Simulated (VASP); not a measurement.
# ScAgSbCl (Cmmm) in VASP: relaxation of cell and atoms with PBE

Aim: the relaxation of cell and atoms of ScAgSbCl with PBE.

Everything below comes from runs of VASP 6.6.1. Logs are shortened: lines on timing, memory, paths and dates and some standing lists are left out, and cuts for length are marked.

## (1) The cell of the first run

Symmetry: Cmmm, No. 65, orthorhombic system. The conventional cell has a = 4.851 Å, b = 5.237 Å, c = 7.687 Å, α = 90.00°, β = 90.00°, γ = 90.00°. Within 3.2 Å of Sc (site symmetry mmm) lie 4 Cl at 2.43 to 2.62 Å. Ag (site symmetry mmm) has 4 Sb at 2.43 to 2.62 Å within 3.2 Å. Sb (site symmetry mmm) has 4 Ag at 2.43 to 2.62 Å within 3.2 Å. Cl (site symmetry mmm) has 4 Sc at 2.43 to 2.62 Å within 3.2 Å.

The cell was generated, and may not be a known phase.

## (2) Relaxation of cell and atoms, PBE

INCAR

```
SYSTEM = ScAgSbCl
PREC = Accurate ; ENCUT = 500
EDIFF = 1E-7 ; ISMEAR = 0
SIGMA = 0.15 ; LREAL = .False.
LASPH = .True. ; NELM = 120
ALGO = Normal ; ISIF = 3
LWAVE = .False. ; LCHARG = .False.
GGA = PE ; IBRION = 2
NSW = 36 ; EDIFFG = -0.08
GGA_COMPAT = .False. ; NELMIN = 4
```

KPOINTS

```
Automatic mesh
0
Gamma
  4 4 2
  0 0 0
```

POSCAR

```
ScAgSbCl
1.0
    2.4256401000     -2.6183809200      0.0000000000
    2.4256401000      2.6183809200      0.0000000000
    0.0000000000      0.0000000000      7.6866223300
Sc Ag Sb Cl
1 1 1 1
Direct
    0.5000000000      0.5000000000      0.5000000000
    0.5000000000      0.5000000000      0.0000000000
    0.0000000000      0.0000000000      0.0000000000
    0.0000000000      0.0000000000      0.5000000000
```

Potentials or basis: VASP PAW PBE potentials, release 64 (Sc_sv, Ag, Sb, Cl).

Command:

```console
$ cat potpaw_PBE.64/Sc_sv/POTCAR potpaw_PBE.64/Ag/POTCAR potpaw_PBE.64/Sb/POTCAR potpaw_PBE.64/Cl/POTCAR > POTCAR
$ mpirun -np 1 vasp_std > vasp.out
```

OUTCAR:

```text
SYSTEM = ScAgSbCl
   PREC = Accurate
   ENCUT = 500
   EDIFF = 1E-7
   ISMEAR = 0
   LREAL = .False.
   LASPH = .True.
   NELM = 120
   ISIF = 3
   GGA = PE
   IBRION = 2
   NSW = 36
   EDIFFG = -0.08
   NELMIN = 4

 ion  position               nearest neighbor table
   1  0.500  0.500  0.500-   4 2.43   4 2.43   4 2.62   4 2.62
   2  0.500  0.500  0.000-   3 2.43   3 2.43   3 2.62   3 2.62
   3  0.000  0.000  0.000-   2 2.43   2 2.43   2 2.62   2 2.62
   4  0.000  0.000  0.500-   1 2.43   1 2.43   1 2.62   1 2.62

  LATTYP: Found a base centered orthorhombic cell.
 ALAT       =     4.8512802000
 B/A-ratio  =     1.0794597764
 C/A-ratio  =     1.5844523534

  Lattice vectors:

 A1 = (   2.4256401000,  -2.6183809200,   0.0000000000)
 A2 = (   2.4256401000,   2.6183809200,   0.0000000000)
 A3 = (   0.0000000000,   0.0000000000,   7.6866223300)

Analysis of symmetry for initial positions (statically):
=====================================================================
 Subroutine PRICEL returns:
 Original cell was already a primitive cell.

 Routine SETGRP: Setting up the symmetry group for a
 base centered orthorhombic supercell.

 Subroutine GETGRP returns: Found  8 space group operations
 (whereof  8 operations were pure point group operations)
 out of a pool of  8 trial point group operations.

The static configuration has the point symmetry D_2h.

Analysis of symmetry for dynamics (positions and initial velocities):
=====================================================================
 Subroutine PRICEL returns:
 Original cell was already a primitive cell.

 Routine SETGRP: Setting up the symmetry group for a
 base centered orthorhombic supercell.

 Subroutine GETGRP returns: Found  8 space group operations
 (whereof  8 operations were pure point group operations)
 out of a pool of  8 trial point group operations.

The dynamic configuration has the point symmetry D_2h.

 Subroutine INISYM returns: Found  8 space group operations
 (whereof  8 operations are pure point group operations),
 and found     1 'primitive' translations

----------------------------------------------------------------------------------------

                                     Primitive cell

  volume of cell :      97.6393

  direct lattice vectors                    reciprocal lattice vectors
     2.425640100 -2.618380920  0.000000000     0.206131157 -0.190957701  0.000000000
     2.425640100  2.618380920  0.000000000     0.206131157  0.190957701  0.000000000
     0.000000000  0.000000000  7.686622330     0.000000000  0.000000000  0.130096154

  length of vectors
     3.569264425  3.569264425  7.686622330     0.280989141  0.280989141  0.130096154

  position of ions in fractional coordinates (direct lattice)
     0.500000000  0.500000000  0.500000000
     0.500000000  0.500000000  0.000000000
     0.000000000  0.000000000  0.000000000
     0.000000000  0.000000000  0.500000000

  ion indices of the primitive-cell ions
   primitive index   ion index
                 1           1
                 2           2
                 3           3
                 4           4

----------------------------------------------------------------------------------------

 KPOINTS: Automatic mesh

Automatic generation of k-mesh.
 Grid dimensions read from file:
 generate k-points for:    4    4    2

 Generating k-lattice:

  Cartesian coordinates                     Fractional coordinates (reciprocal lattice)
     0.051532789 -0.047739425  0.000000000     0.250000000 -0.000000000  0.000000000
     0.051532789  0.047739425  0.000000000    -0.000000000  0.250000000  0.000000000
     0.000000000  0.000000000  0.065048077     0.000000000  0.000000000  0.500000000

  Length of vectors
     0.070247285  0.070247285  0.065048077

  Shift w.r.t. Gamma in fractional coordinates (k-lattice)
     0.000000000  0.000000000  0.000000000

 Subroutine IBZKPT returns following result:
 ===========================================

 Found     14 irreducible k-points:

 Following reciprocal coordinates:
            Coordinates               Weight
  0.000000  0.000000  0.000000      1.000000
  0.250000  0.000000  0.000000      4.000000
  0.500000  0.000000  0.000000      2.000000
  0.250000  0.250000  0.000000      2.000000
  0.500000  0.250000  0.000000      4.000000
 -0.250000  0.250000  0.000000      2.000000
  0.500000  0.500000  0.000000      1.000000
  0.000000  0.000000  0.500000      1.000000
  0.250000  0.000000  0.500000      4.000000
  0.500000  0.000000  0.500000      2.000000
  0.250000  0.250000  0.500000      2.000000
  0.500000  0.250000  0.500000      4.000000
 -0.250000  0.250000  0.500000      2.000000
  0.500000  0.500000  0.500000      1.000000
   k-points           NKPTS =     14   k-points in BZ     NKDIM =     14   number of bands    NBANDS=     21
   number of dos      NEDOS =    301   number of ions     NIONS =      4
   total plane-waves  NPLWV =  43904
   dimension x,y,z NGX =    28 NGY =   28 NGZ =   56
   dimension x,y,z NGXF=    56 NGYF=   56 NGZF=  112
   ions per type =               1   1   1   1
   NGX,Y,Z   is equivalent  to a cutoff of  13.04, 13.04, 12.11 a.u.
   NGXF,Y,Z  is equivalent  to a cutoff of  26.08, 26.08, 24.22 a.u.
 SYSTEM =  ScAgSbCl
   PREC   = accura    normal or accurate (medium, high low for compatibility)
   ISTART =      0    job   : 0-new  1-cont  2-samecut
   ICHARG =      2    charge: 1-file 2-atom 10-const
   ISPIN  =      1    spin polarized calculation?
   LNONCOLLINEAR =      F non collinear calculations
   LSORBIT =      F    spin-orbit coupling
   LASPH  =      T    aspherical Exc in radial PAW
   ENCUT  =  500.0 eV  36.75 Ry    6.06 a.u.   6.51  6.51 14.01*2*pi/ulx,y,z
   NELM   =    120;   NELMIN=  4; NELMDL= -5     # of ELM steps
   EDIFF  = 0.1E-06   stopping-criterion for ELM
   LREAL  =      F    real-space projection
   EDIFFG = -.8E-01   stopping-criterion for IOM
   NSW    =     36    number of steps for IOM
   IBRION =      2    ionic relax: 0-MD 1-quasi-New 2-CG
   NFREE  =      1    steps in history (QN), initial steepest desc. (CG)
   ISIF   =      3    stress and relaxation
   ISYM   =      2    0-nonsym 1-usesym 2-fastsym
   POTIM  = 0.5000    time-step for ionic-motion
   TEBEG  =    0.0;   TEEND  =   0.0 temperature during run
   PSTRESS=    0.0 pullay stress
   NELECT =      34.0000    total number of electrons
   NUPDOWN=      -1.0000    fix difference up-down
   EMIN   =  10.00;   EMAX   =-10.00  energy-range for DOS
   EFERMI =   0.00;   METHOD = LEGACY
   ISMEAR =     0;   SIGMA  =   0.15  broadening in eV -4-tet -1-fermi 0-gaus
   EFERMI_NEDOS =   21; number of points for ismear=-14 and -15
   IALGO  =     38    algorithm
   IMIX   =      4    mixing-type and parameters
     AMIX     =   0.40;   BMIX     =  1.00
     AMIX_MAG =   1.60;   BMIX_MAG =  1.00
  volume/ion in A,a.u.               =      24.41       164.73
  Fermi-wavevector in a.u.,A,eV,Ry     =   1.151754  2.176499 18.048621  1.326536
  Thomas-Fermi vector in A             =   2.288409
   LORBIT       =      0    0 simple, 1 ext, 2 COOP (PROOUT), +10 PAW based schemes
   GGA     = PE    functional components
   LHFCALC =     F    Hartree Fock is set to
   AEXX    =    0.0000 exact exchange contribution
   IVDW    =     0    specifies the selected vdW correction
   LEPSILON=     F    determine dielectric tensor
   LRPA    =     F    only Hartree local field effects (RPA)
 conjugate gradient relaxation of ions
 non-spin polarized calculation
 Gauss-broadening in eV      SIGMA  =   0.15
  energy-cutoff  :      500.00
  volume of cell :       97.64
 maximum number of plane-waves:      2500
 NGX is ok and might be reduce to    28
   NGX = 13   NGY = 13   NGZ = 29

--------------------------------------- Ionic step        1  -------------------------------------------

 number of electron      34.0000004 magnetization

 Free energy of the ion-electron system (eV)
  ---------------------------------------------------
  ext. energy  EPLUGINS =         0.00000000
  ---------------------------------------------------
  free energy    TOTEN  =       -14.51845738 eV

  energy without entropy =      -14.46587659  energy(sigma->0) =      -14.49216698

------------------------ aborting loop because EDIFF is reached ----------------------------------------

  FORCE on cell =-STRESS in cart. coord.  units (eV):
  Direction    XX          YY          ZZ          XY          YZ          ZX
  --------------------------------------------------------------------------------------
  -------------------------------------------------------------------------------------
  Total       18.3806005      8.3422175     -3.0305378      0.0000000      0.0000000      0.0000000
  in kB      301.6098698    136.8886248    -49.7285227      0.0000000      0.0000000      0.0000000
  external PRESSURE =     129.5899906 kB  Pullay stress =       0.0000000 kB
[... 99 lines left out ...]
  energy  without entropy=      -15.5386664141  energy(sigma->0) =      -15.56722296

--------------------------------------- Ionic step        4  -------------------------------------------

 number of electron      34.0000001 magnetization

 E-fermi :   5.1298     XC(G=0):  -9.2772

 val. band max:        5.1241431902   @ k =   0.0000   0.0000   0.0000
 cond. band min:       5.1831815336   @ k =   0.5000   0.2500   0.0000
 fundamental gap:      0.0590383433
 Fermi energy:         5.1298100437

 k-point     1 :       0.0000    0.0000    0.0000
  band No.  band energies     occupation
      1     -46.0609      2.00000
      2     -24.7178      2.00000
      3     -24.6629      2.00000
      4     -24.6624      2.00000
      5     -12.8372      2.00000
      6      -5.2968      2.00000
[... 398 lines left out ...]
  energy  without entropy=      -15.9272925179  energy(sigma->0) =      -15.94214880

--------------------------------------- Ionic step        6  -------------------------------------------

 number of electron      34.0000002 magnetization

 Free energy of the ion-electron system (eV)
  ---------------------------------------------------
  ext. energy  EPLUGINS =         0.00000000
  ---------------------------------------------------
  free energy    TOTEN  =       -15.95853888 eV

  energy without entropy =      -15.93113525  energy(sigma->0) =      -15.94483706

 E-fermi :   6.1771     XC(G=0):  -9.8628

 val. band max:        6.0744949235   @ k =  -0.2500   0.2500   0.0000
 cond. band min:       6.1857353324   @ k =   0.0000   0.0000   0.0000
 fundamental gap:      0.1112404090
 Fermi energy:         6.1770859922

 k-point     1 :       0.0000    0.0000    0.0000
  band No.  band energies     occupation
      1     -44.8942      2.00000
      2     -23.5098      2.00000
      3     -23.5090      2.00000
      4     -23.5086      2.00000
      5     -11.7646      2.00000
      6      -4.3756      2.00000
[... 356 lines left out ...]
  FREE ENERGIE OF THE ION-ELECTRON SYSTEM (eV)
  ---------------------------------------------------
  free  energy   TOTEN  =       -15.9585388832 eV

  energy  without entropy=      -15.9311352451  energy(sigma->0) =      -15.94483706

 reached required accuracy - stopping structural energy minimisation
```

Run time: 3.5 min. Hardware: 1 thread of Intel Xeon 8481C, shared host; peak memory 0.24 GiB.

What came out:

| Property | Result |
| --- | --- |
| Free energy | -15.9585 eV |
| Relaxed volume | 24.11 Å³/atom |
| Relaxed cell | a = 3.861 Å, b = 3.861 Å, c = 6.470 Å, α = 90.00°, β = 90.00°, γ = 89.78° |
| Space group after relaxing (to 0.1 Å) | P4/mmm (No. 123) |
| Energy gained by relaxing | 360.0 meV/atom |
| Ionic steps | 6 |
| Pressure after relaxing | 0.2 GPa |
| Band gap on the k mesh | zero (bands 17 and 18 overlap by 1.07 eV) |

Step by step:
```tsv
step	energy change (eV)	largest force (eV/Å)	pressure (GPa)	volume (Å³)
1	0.0000	0.0000	12.96	97.64
2	-0.6689	0.0000	-6.83	126.49
3	-1.0773	0.0000	-2.07	112.72
4	-1.2098	0.0000	-1.89	108.27
5	-1.4385	0.0000	0.70	94.96
6	-1.4401	0.0000	0.19	96.43
```

Final structure:
```
CELL_PARAMETERS angstrom
2.73509 -2.72455 0.00000
2.73509 2.72455 0.00000
0.00000 0.00000 6.47018
ATOMIC_POSITIONS crystal
Sc 0.50000 0.50000 0.50000
Ag 0.50000 0.50000 0.00000
Sb 0.00000 0.00000 0.00000
Cl 0.00000 0.00000 0.50000
```

Caveat: the k points lie up to 0.49 Å⁻¹ apart in the final cell, too coarse for converged energies and pressures of a metal; the highest band is partly filled, so the run has too few bands; a cell axis changed by over 15 % at a fixed basis, so the end point is rough; spin-orbit coupling is left out, which moves the levels of the heavy elements.

The gap in the log of VASP goes by the Fermi energy; the results here count the filled bands.